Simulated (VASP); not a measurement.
# 1T-HfS2 monolayer: gap with spin-orbit coupling against biaxial strain, fitted and tested on a withheld row

System: 1T-HfS2 monolayer, 1 Hf and 2 S in the cell. From the study “1T-HfS2 monolayer under biaxial strain”.

Method: monolayer under biaxial strain, PBE + D3(BJ); plane waves and PAW (VASP 6.6.1). Gaps are read on mesh and path and are too small at this level. The small cell can't ripple under compression.

Gaps on mesh and path.

The table, with one value held back:

```tsv
biaxial strain (%)	gap with spin-orbit coupling (eV)
-4	0.533
-3	?
-2	0.840
-1	0.983
0	1.111
1	1.232
2	1.342
3	1.447
4	1.548
```

Fit the rows given and predict the gap with spin-orbit coupling at biaxial strain = -3 %.

**Law.** While the same band edges bound the gap, it moves smoothly with the deformation; a parabola in x, the biaxial strain holds the slope and its change. In symbols, E_g = c0 + c1 x + c2 x², with gap with spin-orbit coupling in eV.

**Fit.** Least squares on 8 rows gives c0 = 1.11037, c1 = 0.12632 and c2 = -0.00443.

```tsv
biaxial strain (%)	computed	fit	computed − fit
-4	0.533	0.5342	-0.0012
-2	0.840	0.8400	0.0000
-1	0.983	0.9796	0.0034
0	1.111	1.1104	0.0006
1	1.232	1.2323	-0.0003
2	1.342	1.3453	-0.0033
3	1.447	1.4495	-0.0025
4	1.548	1.5448	0.0032
```

The slope at x = 0 is 0.126 eV per %.

**Prediction.** At biaxial strain = -3 % the law predicts 0.6915 eV. The computed value is 0.693 eV, 0.0015 above the prediction (0.2 % of it). The row lies between fitted rows, so this is an interpolation. The miss is smaller than the rms residual of the fit, 0.0023.

Wall times in the study that this comes from, which may hold more runs than are used here (VASP, HfS2, 3 atoms, k-mesh 12×12×1, cutoff 350 eV), all on 4 MPI ranks of AMD EPYC 9R45 (Zen 5), shared host:

| run | level | runs | wall time |
| --- | --- | --- | --- |
| cell relaxation | PBE+D3(BJ) | 2 | 6.8 to 27 s each |
| SCF and bands | PBE+D3(BJ) | 1 | 12 s |
| relaxation of atoms | PBE+D3(BJ) | 9 | 6.4 to 16 s each |
| SCF and bands | PBE+D3(BJ), spin-orbit | 9 | 43 to 50 s each |

[Lines on the potential files, build, host, timing and source positions are cut from VASP's logs without a mark.]

[Logs are printed without paths, hosts, clocks, repeated set-up lines and the standing remarks that a program may print on its own settings, such as how far it seeks lower states.]

[Hosts, paths, dates, database ids (printed as entryN), source tags and the programs' standing remarks are cut or masked in the printed files.]

[Runs that stopped without an error message from VASP are left out.]

[In band tables of VASP the shares of atoms and orbitals are scaled to a sum of 1 inside the atoms' spheres.]
